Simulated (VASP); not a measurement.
Method: r2SCAN meta-GGA with spin-orbit coupling, VASP's PBE PAW potentials (set 64) (plane waves; VASP).

VASP input:

INCAR:
```
SYSTEM=AuZn
PREC=Accurate; ENCUT=400; LREAL=.FALSE.
LASPH=.TRUE.
EDIFF=1E-6; NELM=100; ALGO=Normal
LMAXMIX=6; LMIXTAU=.TRUE.
ISMEAR=0; SIGMA=0.05
METAGGA=R2SCAN; GGA_COMPAT=.FALSE.
MAGMOM=0 0 0 0 0 0
LSORBIT=.TRUE.
LWAVE=.FALSE.; LCHARG=.FALSE.
```

### POSCAR
```
AuZn
1.0
  3.1473172334   0.0000000000   0.0000000000
  0.0000000000   3.1473172334   0.0000000000
  0.0000000000   0.0000000000   3.1473172334
Zn Au
1 1
Direct
  0.5000000000   0.5000000000   0.5000000000
  0.0000000000   0.0000000000   0.0000000000
```

### KPOINTS_OPT
```
k-points along high-symmetry lines
8
Line-mode
Reciprocal
  0.000000   0.000000   0.000000 ! GAMMA
  0.000000   0.500000   0.000000 ! X

  0.000000   0.500000   0.000000 ! X
  0.500000   0.500000   0.000000 ! M

  0.500000   0.500000   0.000000 ! M
  0.000000   0.000000   0.000000 ! GAMMA

  0.000000   0.000000   0.000000 ! GAMMA
  0.500000   0.500000   0.500000 ! R

  0.500000   0.500000   0.500000 ! R
  0.000000   0.500000   0.000000 ! X

  0.500000   0.500000   0.500000 ! R
  0.500000   0.500000   0.000000 ! M
```

File KPOINTS:
```
Automatic mesh
0
Gamma
10 10 10
0 0 0
```

POTCAR, in this order: Zn Au (PBE.64 set). Program: vasp_ncl.

The run wrote:

### OSZICAR
```
       N       E                     dE             d eps       ncg     rms          rms(c)
DAV:   1     0.102143775843E+03    0.10214E+03   -0.97786E+03  3408   0.179E+03
DAV:   2    -0.543458074674E+02   -0.15649E+03   -0.14644E+03  3450   0.392E+02
DAV:   3    -0.656378788875E+02   -0.11292E+02   -0.11106E+02  3832   0.113E+02
DAV:   4    -0.658193395369E+02   -0.18146E+00   -0.18132E+00  3720   0.143E+01
DAV:   5    -0.658221310416E+02   -0.27915E-02   -0.27914E-02  3794   0.166E+00    0.100E+01
DAV:   6    -0.601869080844E+02    0.56352E+01   -0.49666E+00  3658   0.300E+01    0.749E+00
DAV:   7    -0.601570152400E+02    0.29893E-01   -0.31937E-01  3606   0.829E+00    0.404E+00
DAV:   8    -0.601843407852E+02   -0.27326E-01   -0.16896E-01  3610   0.599E+00    0.171E+00
DAV:   9    -0.602157160230E+02   -0.31375E-01   -0.36211E-02  3524   0.349E+00    0.189E-01
DAV:  10    -0.602151428634E+02    0.57316E-03   -0.35375E-03  3774   0.668E-01    0.922E-02
DAV:  11    -0.602155725659E+02   -0.42970E-03   -0.18096E-03  3564   0.647E-01    0.615E-02
DAV:  12    -0.602156784506E+02   -0.10588E-03   -0.28655E-04  3606   0.225E-01    0.287E-02
DAV:  13    -0.602156549263E+02    0.23524E-04   -0.77295E-05  3918   0.144E-01    0.126E-02
DAV:  14    -0.602156642913E+02   -0.93651E-05   -0.13495E-05  3450   0.466E-02    0.383E-03
DAV:  15    -0.602156658866E+02   -0.15953E-05   -0.77635E-07  2386   0.104E-02    0.260E-03
DAV:  16    -0.602156655844E+02    0.30223E-06   -0.13891E-06  2846   0.167E-02
   1 F= -.60215666E+02 E0= -.60214986E+02  d E =-.135852E-02  mag=    -0.0000    -0.0000     0.0000
       N       E                     dE             ncg
```

File OUTCAR:
```
------------------------ aborting loop because EDIFF is reached ----------------------------------------
  FORCE on cell =-STRESS in cart. coord.  units (eV):
  Direction    XX          YY          ZZ          XY          YZ          ZX
  --------------------------------------------------------------------------------------
  Total       -0.0964623     -0.0964623     -0.0964623     -0.0000000     -0.0000000     -0.0000000
  in kB       -4.9573147     -4.9573147     -4.9573147     -0.0000000     -0.0000000     -0.0000000
  external PRESSURE =      -4.9573147 kB  Pullay stress =       0.0000000 kB
  volume of cell :       31.18
      direct lattice vectors                 reciprocal lattice vectors
     3.147317233  0.000000000  0.000000000     0.317730920  0.000000000  0.000000000
     0.000000000  3.147317233  0.000000000     0.000000000  0.317730920  0.000000000
     0.000000000  0.000000000  3.147317233     0.000000000  0.000000000  0.317730920
 POSITION                                       TOTAL-FORCE (eV/Angst)
 -----------------------------------------------------------------------------------
      1.57366      1.57366      1.57366         0.000000      0.000000      0.000000
      0.00000      0.00000      0.00000         0.000000      0.000000      0.000000
 -----------------------------------------------------------------------------------
    total drift:                                0.000000     -0.000000     -0.000000
  FREE ENERGIE OF THE ION-ELECTRON SYSTEM (eV)
  ---------------------------------------------------
  free  energy   TOTEN  =       -60.2156655844 eV

  energy  without entropy=      -60.2143070620  energy(sigma->0) =      -60.21498632

 Ion:    1  E_soc:     -0.0085673

 Ion:    2  E_soc:     -0.5607625
```
(Selected blocks of OUTCAR.)

OUTCAR:
```
 val. band max:        7.0516126850   @ k =   0.3000   0.1000   0.1000

 cond. band min:       7.1053684978   @ k =   0.4000   0.3000   0.2000


 Fermi energy:         7.0630699941

 k-point     1 :       0.0000    0.0000    0.0000
  band No.  band energies     occupation
      1      -4.0434      1.00000
      2      -4.0434      1.00000
      3      -1.5592      1.00000
      4      -1.5592      1.00000
      5      -1.5592      1.00000
      6      -1.5592      1.00000
      7      -0.9110      1.00000
      8      -0.9110      1.00000
      9      -0.9110      1.00000
     10      -0.9110      1.00000
     11      -0.6477      1.00000
     12      -0.6477      1.00000
     13       0.9915      1.00000
     14       0.9915      1.00000
     15       0.9915      1.00000
     16       0.9915      1.00000
     17       2.8649      1.00000
     18       2.8649      1.00000
     19       2.8649      1.00000
     20       2.8649      1.00000
     21       3.6085      1.00000
     22       3.6085      1.00000
     23      11.4395      0.00000
     24      11.4395      0.00000
     25      12.6134      0.00000
     26      12.6134      0.00000
     27      12.6134      0.00000
     28      12.6134      0.00000
     29      16.4306      0.00000
     30      16.4306      0.00000

 k-point     2 :       0.1000    0.0000    0.0000
  band No.  band energies     occupation
      1      -3.8590      1.00000
      2      -3.8590      1.00000
      3      -1.5199      1.00000
      4      -1.5199      1.00000
      5      -1.5064      1.00000
      6      -1.5064      1.00000
      7      -0.9087      1.00000
      8      -0.9087      1.00000
      9      -0.8977      1.00000
     10      -0.8977      1.00000
     11      -0.6444      1.00000
     12      -0.6444      1.00000
     13       0.9547      1.00000
     14       0.9547      1.00000
     15       1.0165      1.00000
     16       1.0165      1.00000
     17       2.7532      1.00000
     18       2.7532      1.00000
...
```

The compound is AuZn in the CsCl type structure. It was relaxed first. It is a metal: the "val. band max" and "cond. band min" in the log are only the levels on the k-mesh next to the Fermi energy, and their spacing is no band gap.
